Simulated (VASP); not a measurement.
These are PBE GGA, VASP's PBE PAW potentials (set 64) (plane waves; VASP) values and carry that method's errors.

VASP input:

**KPOINTS**
```
Automatic mesh
0
Gamma
14 14 14
0 0 0
```

### POSCAR
```
Au
1
    0.0000000000     2.0117210000     2.0214100000
    2.0709820000     0.0000000000     2.0214100000
    2.0709820000     2.0117210000     0.0000000000
Au
1
Direct
  0.0000000000   0.0000000000   0.0000000000
```

### INCAR
```
# general
SYSTEM  = Au
PREC    = Accurate
ENCUT   = 400
LREAL   = .FALSE.   # projection in real space or not
LASPH   = .TRUE.   # aspherical one-centre terms

# electronic loop
EDIFF   = 1E-6   # SCF stop (eV)
NELM    = 100
ALGO    = Normal   # blocked Davidson
IMIX    = 1
AMIX    = 0.05
BMIX    = 0.0001
LMAXMIX = 6   # l cut-off of mixed one-centre charges

# smearing
ISMEAR  = 1   # Methfessel-Paxton
SIGMA   = 0.1

# functional
GGA     = PE

# ions
ISIF    = 2   # forces and stress, cell fixed

# output
LWAVE   = .FALSE.
LCHARG  = .FALSE.
```

POTCAR, in this order: Au (PBE.64 set). Program: vasp_std.

### Question
What will the output report for the number of irreducible k-points (NKPTS), number of bands (NBANDS), largest plane-wave count, number of space-group operations, FFT grid (NGX, NGY, NGZ)?

### Answer

```json
{
  "number of irreducible k-points (NKPTS)": "428",
  "number of bands (NBANDS)": "9",
  "largest_plane_wave_count": "318",
  "number_of_space_group_operations": "8",
  "FFT grid (NGX, NGY, NGZ)": "20 × 20 × 20"
}
```

The crystal is fcc Au with its cell strained to face-centred orthorhombic (Fmmm), which leaves 8 symmetry operations. The cell was not relaxed at this level. The run is one of a series of settings (AMIX = 0.05, BMIX = 0.0001, IMIX = 1 against the base run), some of them coarse on purpose.
